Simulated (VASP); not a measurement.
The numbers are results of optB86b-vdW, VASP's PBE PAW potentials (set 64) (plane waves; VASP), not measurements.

A VASP calculation is set up with these files.

KPOINTS:
```
k-points along high-symmetry lines
10
Line-mode
Reciprocal
  0.000000   0.000000   0.000000 ! GAMMA
 -0.000000   0.500000   0.000000 ! M

 -0.000000   0.500000   0.000000 ! M
 -0.333333   0.666667   0.000000 ! K

 -0.333333   0.666667   0.000000 ! K
  0.000000   0.000000   0.000000 ! GAMMA

  0.000000   0.000000   0.000000 ! GAMMA
  0.000000   0.000000   0.500000 ! A

  0.000000   0.000000   0.500000 ! A
 -0.000000   0.500000   0.500000 ! L

 -0.000000   0.500000   0.500000 ! L
 -0.333333   0.666667   0.500000 ! H

 -0.333333   0.666667   0.500000 ! H
  0.000000   0.000000   0.500000 ! A

 -0.000000   0.500000   0.500000 ! L
 -0.000000   0.500000   0.000000 ! M

 -0.333333   0.666667   0.500000 ! H
 -0.333333   0.666667   0.000000 ! K
```

### INCAR
```
SYSTEM = MnSb
PREC = Accurate; ENCUT = 520; LREAL = F
LASPH = T; ICHARG = 11
EDIFF = 1E-7; NELM = 100; ALGO = Normal
LMAXMIX = 4
ISMEAR = 0; SIGMA = 0.05
GGA = MK; LUSE_VDW = T; AGGAC = 0.0
PARAM1 = 0.1234; PARAM2 = 1.0
MAGMOM = 2*2.9 2*-0.1
ISPIN = 2
LWAVE = F; LCHARG = F; LORBIT = 11
```

File POSCAR:
```
MnSb
1
    2.0115952392    -3.4841852344     0.0000000000
    2.0115952392     3.4841852344     0.0000000000
   -0.0000000000     0.0000000000     5.5069214114
Mn Sb
2 2
Direct
  0.0000000000   0.0000000000   0.5000000000
  0.0000000000   0.0000000000   0.0000000000
  0.3333330000   0.6666670000   0.2500000000
  0.6666670000   0.3333330000   0.7500000000
```

POTCAR, in this order: Mn_pv Sb (PBE.64 set). Program: vasp_std. Read from the step before: CHGCAR.

What VASP printed:

### OSZICAR
```
       N       E                     dE             d eps       ncg     rms          rms(c)
DAV:   1     0.317381373695E+03    0.31738E+03   -0.19537E+04 10232   0.146E+03
DAV:   2    -0.115934402266E+01   -0.31854E+03   -0.30871E+03  9452   0.398E+02
DAV:   3    -0.155399678131E+02   -0.14381E+02   -0.13785E+02 10571   0.946E+01
DAV:   4    -0.158437182903E+02   -0.30375E+00   -0.30272E+00  9860   0.132E+01
DAV:   5    -0.158509361262E+02   -0.72178E-02   -0.72173E-02 10315   0.228E+00
DAV:   6    -0.158512727920E+02   -0.33667E-03   -0.33667E-03 10634   0.440E-01
DAV:   7    -0.158512859752E+02   -0.13183E-04   -0.13184E-04 10931   0.714E-02
DAV:   8    -0.158512861821E+02   -0.20688E-06   -0.20734E-06 10534   0.863E-03
DAV:   9    -0.158512861854E+02   -0.32633E-08   -0.23496E-08  6023   0.122E-03
   1 F= -.15851286E+02 E0= -.15848045E+02  d E =-.648160E-02  mag=     5.8443
```

File OUTCAR:
```



 magnetization (x)

# of ion       s       p       d       tot
------------------------------------------
    1        0.032   0.022   2.848   2.902
    2        0.032   0.022   2.848   2.902
    3        0.010  -0.110   0.005  -0.095
    4        0.010  -0.110   0.005  -0.095
--------------------------------------------------
tot          0.084  -0.176   5.705   5.614
```
(Selected blocks of OUTCAR.)

### OUTCAR
```
 val. band max:        8.9527657512   @ k =  -0.0741   0.5370   0.5000

 cond. band min:       8.9563766657   @ k =  -0.0741   0.1481   0.0000



 spin component 1

 k-point     1 :       0.0000    0.0000    0.0000
  band No.  band energies     occupation
      1     -40.6336      1.00000
      2     -40.6336      1.00000
      3     -40.6199      1.00000
      4     -40.6199      1.00000
      5     -40.3795      1.00000
      6     -40.2412      1.00000
      7      -3.3868      1.00000
      8       0.1989      1.00000
      9       2.8198      1.00000
     10       4.7979      1.00000
     11       4.7979      1.00000
     12       5.6534      1.00000
     13       6.0433      1.00000
     14       6.0433      1.00000
     15       6.4322      1.00000
     16       6.4322      1.00000
     17       7.3903      1.00000
     18       7.3903      1.00000
     19       8.9822      0.22945
     20       9.4602      0.00000
     21       9.4602      0.00000
     22      11.5992      0.00000
     23      11.5993      0.00000
     24      11.9310      0.00000
     25      12.0592      0.00000

 k-point     2 :       0.0000    0.0556    0.0000
  band No.  band energies     occupation
      1     -40.6337      1.00000
      2     -40.6336      1.00000
      3     -40.6200      1.00000
      4     -40.6199      1.00000
      5     -40.3794      1.00000
      6     -40.2412      1.00000
      7      -3.3506      1.00000
      8       0.1959      1.00000
      9       2.8618      1.00000
     10       4.7992      1.00000
     11       4.8095      1.00000
     12       5.6443      1.00000
     13       6.0189      1.00000
     14       6.0275      1.00000
     15       6.4061      1.00000
     16       6.4417      1.00000
     17       7.3832      1.00000
     18       7.3901      1.00000
     19       8.9696      0.35069
     20       9.1746      0.00000
     21       9.3456      0.00000
     22      11.2217      0.00000
...
```

The density is held fixed in this step, so its total energy and stress have no physical meaning. Unless said otherwise, spin-orbit coupling is left out, though it shifts the bands of the heavy elements here.

The compound is MnSb in the NiAs type structure. It was relaxed first, which changed the volume by -10 %.
